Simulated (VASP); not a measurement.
These are PBE GGA, VASP's PBE PAW potentials (set 64) (plane waves; VASP) values and carry that method's errors.

A VASP calculation is set up with these files.

**POSCAR**
```
Ge, (111) planes slid
1
    4.0008100000     0.0000000000     0.0000000000
   -2.0004050000     3.4648030000     0.0000000000
    0.2500510000     0.1443670000    19.5998870000
Ge
12
Direct
 -0.0000080000  -0.0000040000   0.0001000000
 -0.0104250000  -0.0052120000   0.1251000000
  0.6527690000   0.3263850000   0.1667670000
  0.6423530000   0.3211760000   0.2917670000
  0.3055470000   0.6527740000   0.3334330000
  0.2951310000   0.6475650000   0.4584330000
 -0.0416750000  -0.0208370000   0.5001000000
 -0.0520920000  -0.0260460000   0.6251000000
  0.6111030000   0.3055510000   0.6667670000
  0.6006860000   0.3003430000   0.7917670000
  0.2638810000   0.6319400000   0.8334330000
  0.2534640000   0.6267320000   0.9584330000
```

KPOINTS:
```
Automatic mesh
0
Gamma
6 6 1
0 0 0
```

**INCAR**
```
# general
SYSTEM  = Ge, (111) planes slid
PREC    = Normal
ENCUT   = 400
LREAL   = Auto
LASPH   = .TRUE.
SYMPREC = 1E-4

# electronic loop
EDIFF   = 1E-5
NELM    = 100
NELMIN  = 4
ALGO    = Normal
LMAXMIX = 4

# smearing
ISMEAR  = 0
SIGMA   = 0.05

# functional
GGA     = PE

# ions
IBRION  = 2
NSW     = 0
ISIF    = 2
EDIFFG  = -0.03

# output
LWAVE   = .TRUE.
LCHARG  = .FALSE.
```

POTCAR, in this order: Ge (PBE.64 set). Program: vasp_std.

Output

### OSZICAR
```
       N       E                     dE             d eps       ncg     rms          rms(c)
DAV:   1     0.156486513865E+03    0.15649E+03   -0.15358E+04   806   0.103E+03
DAV:   2    -0.400533275080E+02   -0.19654E+03   -0.18842E+03  1015   0.162E+02
DAV:   3    -0.534475514057E+02   -0.13394E+02   -0.13167E+02  1012   0.439E+01
DAV:   4    -0.537447661695E+02   -0.29721E+00   -0.29428E+00   993   0.633E+00
DAV:   5    -0.537501499745E+02   -0.53838E-02   -0.53788E-02   992   0.760E-01    0.755E+00
DAV:   6    -0.533658485779E+02    0.38430E+00   -0.18824E-01   967   0.178E+00    0.464E+00
DAV:   7    -0.531925629130E+02    0.17329E+00   -0.42756E-01   897   0.267E+00    0.333E-01
DAV:   8    -0.531966746611E+02   -0.41117E-02   -0.11174E-02   961   0.423E-01    0.178E-01
DAV:   9    -0.531994371250E+02   -0.27625E-02   -0.39391E-03   905   0.264E-01    0.421E-02
DAV:  10    -0.531996506031E+02   -0.21348E-03   -0.18730E-04   974   0.654E-02    0.244E-02
DAV:  11    -0.531997371964E+02   -0.86593E-04   -0.15512E-04   940   0.598E-02    0.413E-03
DAV:  12    -0.531997397441E+02   -0.25477E-05   -0.88494E-06   613   0.153E-02
   1 F= -.53199740E+02 E0= -.53199001E+02  d E =-.147823E-02
```

File OUTCAR:
```
------------------------ aborting loop because EDIFF is reached ----------------------------------------
  FORCE on cell =-STRESS in cart. coord.  units (eV):
  Direction    XX          YY          ZZ          XY          YZ          ZX
  --------------------------------------------------------------------------------------
  Total        7.7888442      9.9652343      7.6808716     -1.8848095     -0.8949029     -1.5500172
  in kB       45.9307524     58.7649070     45.2940386    -11.1147064     -5.2772351     -9.1404390
  external PRESSURE =      49.9965660 kB  Pullay stress =       0.0000000 kB
  volume of cell :      271.69
      direct lattice vectors                 reciprocal lattice vectors
     4.000810000  0.000000000  0.000000000     0.249949385  0.144308349 -0.004251732
    -2.000405000  3.464803000  0.000000000     0.000000000  0.288616698 -0.002125866
     0.250051000  0.144367000 19.599887000     0.000000000  0.000000000  0.051020702
 POSITION                                       TOTAL-FORCE (eV/Angst)
 -----------------------------------------------------------------------------------
      2.00041      3.46480      0.00196        -1.831579     -1.057463      0.592107
      2.00040      3.46480      2.45195        -0.049827     -0.028767     -0.015231
      2.00040      1.15494      3.26861         0.048128      0.027787      0.006100
      2.00041      1.15493      5.71860        -0.019521     -0.011270      0.007747
     -0.00000      2.30987      6.53525         0.020834      0.012029     -0.011513
      0.00000      2.30987      8.98523        -0.007919     -0.004572      0.011692
      2.00040      3.46480      9.80190         0.007919      0.004572     -0.011692
      2.00040      3.46480     12.25189        -0.020834     -0.012029      0.011513
      2.00041      1.15493     13.06856         0.019521      0.011270     -0.007747
      2.00041      1.15493     15.51854        -0.048128     -0.027787     -0.006100
      0.00000      2.30987     16.33519         0.049827      0.028767      0.015231
      0.00000      2.30987     18.78518         1.831579      1.057463     -0.592107
 -----------------------------------------------------------------------------------
    total drift:                                0.000493      0.000284     -0.003552
  FREE ENERGIE OF THE ION-ELECTRON SYSTEM (eV)
  ---------------------------------------------------
  free  energy   TOTEN  =       -53.1997397441 eV

  energy  without entropy=      -53.1982615189  energy(sigma->0) =      -53.19900063
```
(Selected blocks of OUTCAR.)

### OUTCAR
```
 val. band max:        3.8356278080   @ k =   0.0000   0.0000   0.0000

 cond. band min:       3.8688382719   @ k =   0.5000   0.0000  -0.0000


 Fermi energy:         3.8520828053

 k-point     1 :       0.0000    0.0000    0.0000
  band No.  band energies     occupation
      1      -9.0309      2.00000
      2      -8.7044      2.00000
      3      -8.6638      2.00000
      4      -7.7805      2.00000
      5      -7.7349      2.00000
      6      -6.9403      2.00000
      7      -3.8355      2.00000
      8      -2.3280      2.00000
      9      -2.3253      2.00000
     10       0.5989      2.00000
     11       0.6063      2.00000
     12       1.8046      2.00000
     13       2.4279      2.00000
     14       2.4788      2.00000
     15       2.5923      2.00000
     16       2.6114      2.00000
     17       2.8147      2.00000
     18       3.0735      2.00000
     19       3.2274      2.00000
     20       3.2640      2.00000
     21       3.5321      2.00000
     22       3.7109      1.99993
     23       3.7608      1.99018
     24       3.8356      1.35837
     25       3.9409      0.01204
     26       4.1617      0.00000
     27       4.1680      0.00000
     28       4.2499      0.00000
     29       4.6975      0.00000
     30       4.7458      0.00000
     31       5.8383      0.00000

 k-point     2 :       0.1667   -0.0000   -0.0000
  band No.  band energies     occupation
      1      -8.7421      2.00000
      2      -8.4228      2.00000
      3      -8.3618      2.00000
      4      -7.5111      2.00000
      5      -7.4284      2.00000
      6      -6.6411      2.00000
      7      -3.8169      2.00000
      8      -2.4705      2.00000
      9      -2.3464      2.00000
     10      -0.2312      2.00000
     11      -0.0424      2.00000
     12       0.5386      2.00000
     13       0.6326      2.00000
     14       0.9491      2.00000
     15       1.3563      2.00000
     16       1.4033      2.00000
     17       1.8340      2.00000
...
```

The cell is a supercell, built from Ge (diamond).
